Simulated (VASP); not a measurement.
Calculation: vdW-DF-cx, VASP's PBE PAW potentials (set 64) (plane waves; VASP 6.6.1).

Input for VASP

File KPOINTS:
```
Automatic mesh
0
Gamma
6 6 6
0 0 0
```

POSCAR:
```
K2S
1.0
  0.0000000000   3.6893142148   3.6893142148
  3.6893142148   0.0000000000   3.6893142148
  3.6893142148   3.6893142148   0.0000000000
K S
2 1
Cart
  1.8446571074   1.8446571074   1.8446571074
  5.5339713222   5.5339713222   5.5339713222
  3.6893142148   0.0000000000   3.6893142148
```

### INCAR
```
# general
SYSTEM    =  K2S
PREC      =  Accurate
ENCUT     =  520
LREAL     =  .False.
LASPH     =  .True.   # aspherical one-centre terms

# electronic loop
EDIFF     =  1E-7
NELM      =  100
ALGO      =  Normal   # blocked Davidson

# smearing
ISMEAR    =  -5   # tetrahedra, Bloechl

# functional
GGA       =  CX
LUSE_VDW  =  .True.
AGGAC     =  0.0

# ions
ISIF      =  2   # forces and stress, cell fixed

# output
LWAVE     =  .False.
LCHARG    =  .True.
LORBIT    =  11
NEDOS     =  601   # DOS grid

# other
LEFG      =  .True.
```

POTCAR, in this order: K_sv S (PBE.64 set). Program: vasp_std.

Predict the energy per atom (σ→0), band gap (on the k-mesh).

The energy per atom (σ→0) comes out as -1.202 eV/atom and the band gap (on the k-mesh) is 2.41 eV.

OSZICAR:
```
...
DAV:  10    -0.360464849795E+01   -0.49212E-02   -0.75527E-03   528   0.483E-01    0.764E-02
DAV:  11    -0.360501214949E+01   -0.36365E-03   -0.14433E-03   672   0.163E-01    0.510E-02
DAV:  12    -0.360533193908E+01   -0.31979E-03   -0.93533E-04   528   0.126E-01    0.438E-02
DAV:  13    -0.360534064093E+01   -0.87019E-05   -0.83234E-05   728   0.320E-02    0.389E-03
DAV:  14    -0.360534209379E+01   -0.14529E-05   -0.54429E-06   648   0.110E-02    0.656E-03
DAV:  15    -0.360534266675E+01   -0.57296E-06   -0.12013E-06   480   0.517E-03    0.116E-03
DAV:  16    -0.360534273356E+01   -0.66805E-07   -0.16530E-07   552   0.180E-03
   1 F= -.36053427E+01 E0= -.36053427E+01  d E =0.000000E+00
```

The compound is K2S in the antifluorite structure. It was relaxed first.
